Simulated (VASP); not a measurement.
Given:

```yaml
crystal:
  lattice:
    - [2.91037, 0.00000, 0.00000]
    - [-1.45519, 2.52046, 0.00000]
    - [0.00000, 0.00000, 5.17837]
  atoms:
    - { symbol: Mn, position: [0.33333, 0.66667, 0.01056], spin: 1.2 }
    - { symbol: Mn, position: [0.66667, 0.33333, 0.51056], spin: 1.2 }
    - { symbol: N, position: [0.33333, 0.66667, 0.36444] }
    - { symbol: N, position: [0.66667, 0.33333, 0.86444] }
```

All values below come from PBEsol GGA, VASP's PBE PAW potentials (set 64) (plane waves; VASP 6.6.1). Settings: 520 eV cut-off, 13×13×7 Γ-centred mesh, tetrahedra with Blöchl corrections, potentials Mn_pv N.

The moments were started parallel, and other spin orders were not tried in this run.

Task: Tabulate the total density of states (states/eV per cell) against energy (eV; zero at the valence-band maximum or, without a gap, the Fermi level).

Result: 
(E (eV), DOS (states/eV)): (-9.90, 0.00); (-9.36, 0.00); (-8.83, 0.00); (-8.19, 0.00); (-7.66, 0.00); (-7.12, 5.55); (-6.59, 2.27); (-6.06, 1.22); (-5.42, 7.56); (-4.88, 3.92); (-4.35, 2.04); (-3.82, 0.00); (-3.29, 0.00); (-2.65, 0.48); (-2.11, 2.45); (-1.58, 2.84); (-1.05, 5.14); (-0.41, 2.38); (0.13, 3.36); (0.66, 3.45); (1.19, 2.48); (1.73, 3.16); (2.37, 2.34); (2.90, 1.83); (3.43, 0.99)
Within 2 eV below the Fermi level the largest weight inside VASP's projection spheres is Mn d.

The structure was generated: MnN was put into the wurtzite type (P6_3mc), which need not be its known phase. It was relaxed first, which changed the volume by -33 %.
